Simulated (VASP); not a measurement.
# SnCl₂: constrained RPA: how the levels kept from screening move one pair's Coulomb integrals

SnCl₂, molecule in box, 3 atoms in the cell. PBE, constrained RPA for the effective Coulomb interaction; PAW potentials Cl_GW, Sn_d_GW (PBE set).

Room added around the molecule (Å): 8; Target states: HOMO and LUMO; Empty bands asked for: 302; Cutoff of the response function (eV): 80.

## Input

INCAR.step1:
```
ALGO = Normal ; EDIFF = 1E-7
ENCUT = 350 ; GGA = PE
ISMEAR = -1 ; LASPH = True
LCHARG = False ; LWAVE = True
NELM = 150 ; PREC = Accurate
SIGMA = 0.02
```

INCAR.step2, as INCAR.step1 but for:
```
- NELM = 150
+ LOPTICS = True
+ NBANDS = 316
+ NELM = 40
+ NELMIN = 12
```

INCAR.step3:
```
ALGO = CRPA ; ENCUT = 350
ENCUTGW = 80 ; GGA = PE
ISMEAR = -1 ; LASPH = True
LCHARG = False ; LOCALIZED_BASIS = BLOCH
LWAVE = False ; NBANDS = 316
NTARGET_STATES = 14 15 ; PREC = Accurate
PRECFOCK = Fast ; SIGMA = 0.02
```

INCAR.step4, as INCAR.step3 but for:
```
+ NCRPA_BANDS = 14 15
```

INCAR.step5 to INCAR.step6 change the same tag again: NCRPA_BANDS = 13 14 15 16, 12 13 14 15 16 17.

KPOINTS:
```
k-points
0
Gamma
  1 1 1
```

POSCAR:
```
SnCl2
1.0
    9.9500000000      0.0000000000      0.0000000000
    0.0000000000     11.0300000000      0.0000000000
    0.0000000000      0.0000000000      9.1500000000
Cl Sn
2 1
Direct
    0.5980452300      0.6371350800      0.5627650300
    0.4450402000      0.3628649200      0.4372349700
    0.4019547700      0.5735086200      0.4389836000
```

Commands (each step's output is kept before the next begins):
```
cat potpaw_PBE.64/Cl_GW/POTCAR potpaw_PBE.64/Sn_d_GW/POTCAR > POTCAR
cp INCAR.step1 INCAR
mpirun -np 4 vasp_std > vasp.out
cp INCAR.step2 INCAR
mpirun -np 4 vasp_std > vasp.out
cp INCAR.step3 INCAR
mpirun -np 4 vasp_std > vasp.out
rm WFULL*.tmp
cp INCAR.step4 INCAR
mpirun -np 4 vasp_std > vasp.out
rm WFULL*.tmp
cp INCAR.step5 INCAR
mpirun -np 4 vasp_std > vasp.out
rm WFULL*.tmp
cp INCAR.step6 INCAR
mpirun -np 4 vasp_std > vasp.out
```

## Result

- Smallest screened Coulomb mean in the table (eV): 6.15
- Largest (eV): 6.25

The same integrals with different levels kept from screening:

| Transitions left out of the screening | Number of target states | Screened Coulomb mean (eV) | Screened exchange between states (eV) | Bare exchange between states (eV) |
|---|---|---|---|---|
| nothing | 2 | 6.15 | 0.24 | 0.58 |
| HOMO and LUMO (bands 14 to 15) | 2 | 6.16 | 0.32 | 0.58 |
| HOMO-1 to LUMO+1 (bands 13 to 16) | 2 | 6.19 | 0.32 | 0.58 |
| HOMO-2 to LUMO+2 (bands 12 to 17) | 2 | 6.25 | 0.32 | 0.58 |

Target levels:

| Band | Energy (eV) | Occupation |
|---|---|---|
| 14 | -6.36 | 1.00 |
| 15 | -3.18 | 0.00 |

VASP 6.6.1 took 140 s on 4 cores (Intel Xeon Platinum 8259CL @ 2.50GHz (Skylake/Cascade Lake)), a shared host.
